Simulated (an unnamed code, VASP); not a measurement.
## In3GaAs4 (alloy, x = 0.25, one random ordering in a cell of 16 atoms (invented)) in two plane-wave programs

Aim: how closely do two programs agree when they are given the same cell, functional and k mesh? The cell is generated by rule, not measured, and may not be a known phase. The cell is taken from a series of runs on this material, whose earlier steps may have relaxed, scaled, displaced or heated it; both programs get it as it stands.

Program: the unnamed code. Level of theory: plane waves, with VASP 6.6.1 beside it; r2SCAN. Results are calculated unless marked as measured.

**1. The starting structure**

It takes space group Amm2 (No. 38, orthorhombic). The conventional cell has a = 4.239 Å, b = 8.487 Å, c = 12.018 Å, α = 90.00°, β = 90.00°, γ = 90.00°. Nearest to In lie 4 As at 2.60 to 2.63 Å. Nearest to In lie 4 As at 2.61 to 2.66 Å. Ga has 4 As at 2.49 to 2.54 Å nearest. Nearest to As lie 4 In at 2.60 to 2.61 Å. Nearest to As lie 1 Ga at 2.49 Å and 3 In at 2.63 to 2.64 Å. As has 2 Ga at 2.54 Å and 2 In at 2.66 Å nearest. Farther neighbours are not listed.

Structure file:

```xyz
8
Lattice="4.2394 0.0000 0.0000 0.0000 4.2433 6.0090 0.0000 -4.2433 6.0090" Properties=species:S:1:pos:R:3 pbc="T T T"
In    0.0000    0.0000    0.0080
In    2.1197   -2.1157    3.0033
In    2.1197    2.1157    3.0033
Ga    0.0000    0.0000    6.0119
As    2.1197    0.0000   10.5163
As    0.0000    2.0338    7.4494
As    0.0000   -2.0338    7.4494
As    2.1197    0.0000    4.6214
```

**2. VASP: relaxation of cell and atoms, r2SCAN**

The relaxed volume is the usual yardstick between codes: in a stiff, nearly cubic crystal its relative difference is about their pressure difference at one cell divided by the bulk modulus.

Lines of VASP's logs that name or quote its potential files are left out.

Contents of INCAR:

```
SYSTEM = In3GaAs4
PREC = Accurate
ENCUT = 550
EDIFF = 1E-07
NELM = 120
ISMEAR = -1
SIGMA = 0.025
LREAL = .FALSE.
ALGO = Normal
METAGGA = R2SCAN
LASPH = .TRUE.
NBANDS = 44
LORBIT = 11
LWAVE = .FALSE.
LCHARG = .FALSE.
ISIF = 3
IBRION = 2
NSW = 80
EDIFFG = -0.005
GGA_COMPAT = .FALSE.
NELMIN = 4
LMIXTAU = .TRUE.
KPAR = 2
```

Contents of POSCAR:

```
In3GaAs4
1.0
    4.2394110000      0.0000000000      0.0000000000
    0.0000000000      4.2432530000      6.0090080000
    0.0000000000     -4.2432530000      6.0090080000
In Ga As
3 1 4
Direct
    0.0000000000      0.0006679139      0.0006679139
    0.5000000000      0.0006022165      0.4992005796
    0.5000000000      0.4992005796      0.0006022165
    0.0000000000      0.5002400563      0.5002400563
    0.5000000000      0.8750425195      0.8750425195
    0.0000000000      0.8595011075      0.3802046809
    0.0000000000      0.3802046809      0.8595011075
    0.5000000000      0.3845405931      0.3845405931
```

Contents of KPOINTS:

```
Automatic mesh
0
Gamma
8 6 6
0 0 0
```

The projector-augmented-wave data sets are In_d, Ga_d and As (PBE family, release 64).

On the command line:

```
mpirun -np 2 vasp_std
```

Numbers of over 12 decimals in the logs are rounded to 6 here.

Output:

```text
[banner, memory and clock lines left out]
running    2 mpi-ranks, on    1 nodes
 distrk:  each k-point on    1 cores,    2 groups
 distr:  one band on    1 cores,    1 groups

 POSCAR found type information on POSCAR InGaAs
 POSCAR found :  3 types and       8 ions
|                                                                             |
|               ----> ADVICE to this user running VASP <----                  |
|                                                                             |
|     You enforced a specific xc type in the INCAR file but a different       |
|     [... a line on the potential file left out ...]
|     I HOPE YOU KNOW WHAT YOU ARE DOING!                                     |
|                                                                             |

 LDA part: xc-table for (None), standard interpolation
 POSCAR, INCAR and KPOINTS ok, starting setup
 FFT: planning ... GRIDC
 FFT: planning ... GRID_SOFT
 FFT: planning ... GRID
 WAVECAR not read
 entering main loop
       N       E                     dE             d eps       ncg     rms          rms(c)
DAV:   1     0.600171259090E+03    0.60017E+03   -0.33959E+04  5744   0.204E+03
DAV:   2    -0.413978003344E+02   -0.64157E+03   -0.62780E+03  5808   0.527E+02
DAV:   3    -0.146456215076E+03   -0.10506E+03   -0.10188E+03  6632   0.210E+02
DAV:   4    -0.153113427592E+03   -0.66572E+01   -0.66187E+01  7152   0.506E+01
DAV:   5    -0.153379862608E+03   -0.26644E+00   -0.26623E+00  9076   0.103E+01    0.116E+01
DAV:   6    -0.145893640132E+03    0.74862E+01   -0.62169E+00  7552   0.359E+01    0.556E+00
DAV:   7    -0.139053290225E+03    0.68403E+01   -0.17701E+00  6140   0.952E+00    0.226E+00
DAV:   8    -0.140780818112E+03   -0.17275E+01   -0.21029E+00  5976   0.836E+00    0.218E+00
DAV:   9    -0.140962696034E+03   -0.18188E+00   -0.17979E-01  6836   0.264E+00    0.103E+00
DAV:  10    -0.141031284832E+03   -0.68589E-01   -0.89939E-02  7192   0.223E+00    0.560E-01
DAV:  11    -0.141065157233E+03   -0.33872E-01   -0.38138E-02  6096   0.112E+00    0.239E-01
DAV:  12    -0.141062891073E+03    0.22662E-02   -0.52637E-03  7184   0.514E-01    0.340E-01
DAV:  13    -0.141056955832E+03    0.59352E-02   -0.36460E-03  7492   0.380E-01    0.313E-01
DAV:  14    -0.141062654356E+03   -0.56985E-02   -0.67715E-03  7020   0.496E-01    0.678E-02
DAV:  15    -0.141066488002E+03   -0.38336E-02   -0.97402E-04  6624   0.220E-01    0.659E-02
DAV:  16    -0.141066759008E+03   -0.27101E-03   -0.84002E-05  7644   0.576E-02    0.736E-02
DAV:  17    -0.141066583790E+03    0.17522E-03   -0.21270E-05  7004   0.341E-02    0.916E-02
DAV:  18    -0.141067238491E+03   -0.65470E-03   -0.53851E-04  5968   0.134E-01    0.387E-02
DAV:  19    -0.141067306633E+03   -0.68141E-04   -0.43872E-05  7944   0.673E-02    0.450E-02
DAV:  20    -0.141067307417E+03   -0.78459E-06   -0.57170E-06  8084   0.249E-02    0.277E-02
DAV:  21    -0.141067310986E+03   -0.35689E-05   -0.19682E-06  6264   0.911E-03    0.283E-02
DAV:  22    -0.141067312323E+03   -0.13369E-05   -0.16560E-06  7604   0.154E-02    0.734E-03
DAV:  23    -0.141067313054E+03   -0.73103E-06   -0.31173E-07  4948   0.773E-03    0.126E-02
DAV:  24    -0.141067312986E+03    0.67650E-07   -0.84996E-07  6264   0.834E-03
   1 F= -.14106731E+03 E0= -.14106715E+03  d E =-.141067E+03
[...]
2 F= -.14106732E+03 E0= -.14106715E+03  d E =-.646214E-05
[...]
3 F= -.14106733E+03 E0= -.14106716E+03  d E =-.141543E-04
[...]
4 F= -.14106733E+03 E0= -.14106716E+03  d E =-.132268E-04
[...]
5 F= -.14106733E+03 E0= -.14106716E+03  d E =-.138447E-04
[...]
6 F= -.14106733E+03 E0= -.14106716E+03  d E =-.136444E-04
 curvature:  -0.17 expect dE=-0.894E-06 dE for cont linesearch -0.230E-09
 trial: gam= 0.07464 g(F)=  0.449E-05 g(S)=  0.657E-06 ort = 0.293E-06 (trialstep = 0.941E+00)
 search vector abs. value=  0.555E-05
 bond charge predicted
       N       E                     dE             d eps       ncg     rms          rms(c)
DAV:   1    -0.141067328610E+03   -0.19195E-05   -0.29793E-04  6168   0.848E-02    0.950E-03
DAV:   2    -0.141067329682E+03   -0.10713E-05   -0.17453E-05  7476   0.258E-02    0.297E-03
DAV:   3    -0.141067329530E+03    0.15158E-06   -0.15010E-06  7764   0.884E-03    0.223E-03
DAV:   4    -0.141067329557E+03   -0.26364E-07   -0.13324E-07  3972   0.296E-03
   7 F= -.14106733E+03 E0= -.14106716E+03  d E =-.292594E-05
 trial-energy change:   -0.000003  1 .order   -0.000004   -0.000005   -0.000003
 step:   2.0473(harm=  2.0473)  dis= 0.00046  next Energy=  -141.067332 (dE=-0.529E-05)
 reached required accuracy - stopping structural energy minimisation
```

OUTCAR, selected parts (step 2):

```text
ion  position               nearest neighbor table
   1  0.000  0.001  0.001-   5 2.60   5 2.60   7 2.63   6 2.63
   2  0.500  0.001  0.499-   5 2.61   6 2.64   6 2.64   8 2.66
   3  0.500  0.499  0.001-   5 2.61   7 2.64   7 2.64   8 2.66
   4  0.000  0.500  0.500-   6 2.49   7 2.49   8 2.54   8 2.54
   5  0.500  0.875  0.875-   1 2.60   1 2.60   3 2.61   2 2.61
   6  0.000  0.860  0.380-   4 2.49   1 2.63   2 2.64   2 2.64
   7  0.000  0.380  0.860-   4 2.49   1 2.63   3 2.64   3 2.64
   8  0.500  0.385  0.385-   4 2.54   4 2.54   2 2.66   3 2.66

  LATTYP: Found a base centered orthorhombic cell.
 ALAT       =     8.4865060000
 B/A-ratio  =     1.4161323871
 C/A-ratio  =     0.4995472813

 Subroutine GETGRP returns: Found  4 space group operations
 (whereof  4 operations were pure point group operations)

The static configuration has the point symmetry C_2v.

 Found     65 irreducible k-points:

   k-points           NKPTS =     65   k-points in BZ     NKDIM =     65   number of bands    NBANDS=     44

   dimension x,y,z NGX =    32 NGY =   56 NGZ =   56
   dimension x,y,z NGXF=    64 NGYF=  112 NGZF=  112

   ENCUT  =  550.0 eV  40.42 Ry    6.36 a.u.   8.11 14.07 14.07*2*pi/ulx,y,z

   NELECT =      72.0000    total number of electrons

 k-points in reciprocal lattice and weights: Automatic mesh
   0.00000000  0.00000000  0.00000000       0.003
   0.12500000  0.00000000  0.00000000       0.007
   0.25000000  0.00000000  0.00000000       0.007
   0.37500000  0.00000000  0.00000000       0.007
   0.50000000  0.00000000  0.00000000       0.003
   0.00000000  0.16666667  0.00000000       0.014
   0.12500000  0.16666667  0.00000000       0.028
   0.25000000  0.16666667  0.00000000       0.028
   0.37500000  0.16666667  0.00000000       0.028
[...]
0.37500000  0.50000000  0.50000000       0.007
   0.50000000  0.50000000  0.50000000       0.003

 average (electrostatic) potential at core
       1-102.4912       2-102.5337       3-102.5337       4 -71.1127       5 -54.3760
       6 -54.5461       7 -54.5461       8 -54.7065

 E-fermi :   3.9774

 k-point     1 :       0.0000    0.0000    0.0000
  band No.  band energies     occupation
    ...
     33       3.0537      2.00000
     34       3.8706      1.97249
     35       3.9019      1.90708
     36       3.9514      1.47830
     37       3.9884      0.78333
     38       5.1170      0.00000
     39       5.2917      0.00000
     40       5.7722      0.00000
     41       6.1729      0.00000
     42       8.0657      0.00000
    ...

 k-point     2 :       0.1250    0.0000    0.0000
  band No.  band energies     occupation
    ...
     32       2.5626      2.00000
     33       2.6854      2.00000
     34       2.7175      2.00000
     35       3.6000      2.00000
     36       3.8564      1.98430
     37       5.1330      0.00000
     38       5.8754      0.00000
     39       6.0339      0.00000
     40       6.0351      0.00000
     41       6.8428      0.00000
    ...

 k-point     3 :       0.2500    0.0000    0.0000
  band No.  band energies     occupation
    ...
     32       1.8528      2.00000
     33       2.1807      2.00000
     34       2.2321      2.00000
     35       2.8139      2.00000
     36       3.6697      1.99999
     37       5.9085      0.00000
     38       6.3691      0.00000
     39       6.9959      0.00000
     40       7.0449      0.00000
     41       8.0701      0.00000
    ...

  Total       -0.0053801      0.0025412     -0.0021252      0.0000000      0.0000000      0.0000000
  in kB       -0.0398445      0.0188198     -0.0157388      0.0000000      0.0000000      0.0000000
  external PRESSURE =      -0.0122545 kB  Pullay stress =       0.0000000 kB

  energy-cutoff  :      550.00
  volume of cell :      216.34
      direct lattice vectors                 reciprocal lattice vectors
     4.240267490  0.000000000  0.000000000     0.235834178  0.000000000  0.000000000
     0.000000000  4.244350424  6.010350526     0.000000000  0.117803657  0.083189824
     0.000000000 -4.244350424  6.010350526     0.000000000 -0.117803657  0.083189824

 POSITION                                       TOTAL-FORCE (eV/Angst)
 -----------------------------------------------------------------------------------
      0.00000      0.00000      0.00787         0.000000     -0.000000     -0.001181
      2.12013     -2.11635      3.00418         0.000000     -0.001485      0.001147
      2.12013      2.11635      3.00418         0.000000      0.001485      0.001147
      0.00000      0.00000      6.01321         0.000000     -0.000000      0.000403
      2.12013      0.00000     10.51866         0.000000     -0.000000      0.000173
      0.00000      2.03471      7.45124         0.000000      0.002044      0.000711
      0.00000     -2.03471      7.45124         0.000000     -0.002044      0.000711
      2.12013      0.00000      4.62187         0.000000     -0.000000     -0.003111
 -----------------------------------------------------------------------------------
    total drift:                                0.000000      0.000000     -0.000659

  FREE ENERGIE OF THE ION-ELECTRON SYSTEM (eV)
  ---------------------------------------------------
  free  energy   TOTEN  =      -141.0673295566 eV

  energy  without entropy=     -141.0669951892  energy(sigma->0) =     -141.06716237

 reached required accuracy - stopping structural energy minimisation

 total charge
# of ion       s       p       d       tot
------------------------------------------
    1        0.835   0.769   9.891  11.495
    2        0.836   0.752   9.888  11.476
    3        0.836   0.752   9.888  11.476
    4        0.848   0.702   9.988  11.538
    5        1.212   1.633   0.024   2.868
    6        1.213   1.603   0.023   2.839
    7        1.213   1.603   0.023   2.839
    8        1.215   1.570   0.023   2.808
--------------------------------------------------
tot          8.207   9.384  39.749  57.340

[... 3 further parts left out ...]
```

CONTCAR:

```
In3GaAs4
   1.00000000000000
     4.2402674904225881    0.0000000000000000    0.0000000000000000
     0.0000000000000000    4.2443504235147458    6.0103505264552366
     0.0000000000000000   -4.2443504235147458    6.0103505264552366
  In              Ga              As
     3     1     4
Direct
     0.0000000000000000    0.0006549771012207    0.0006549771012207
     0.5000000000000000    0.0006032664909272    0.4992304745535479
     0.5000000000000000    0.4992304745535479    0.0006032664909272
     0.0000000000000000    0.5002382091401307    0.5002382091401307
     0.5000000000000000    0.8750453662532083    0.8750453662532083
     0.0000000000000000    0.8595642739842791    0.3801707869427861
     0.0000000000000000    0.3801707869427861    0.8595642739842791
     0.5000000000000000    0.3844923128339023    0.3844923128339023
```

The gap is under twice the smearing width, so the edge states are partly filled and the run can't tell a small gap from a semimetal.

(Part 1 of 2 ends here.)

[Lines on the potential files, build, host, timing and source positions are cut from VASP's logs without a mark.]

[Logs are printed without paths, hosts, clocks, repeated set-up lines and the standing remarks that a program may print on its own settings, such as how far it seeks lower states.]

[Hosts, paths, dates, database ids (printed as entryN), source tags and the programs' standing remarks are cut or masked in the printed files.]

[VASP runs that did not converge can be left out without a line of their own.]
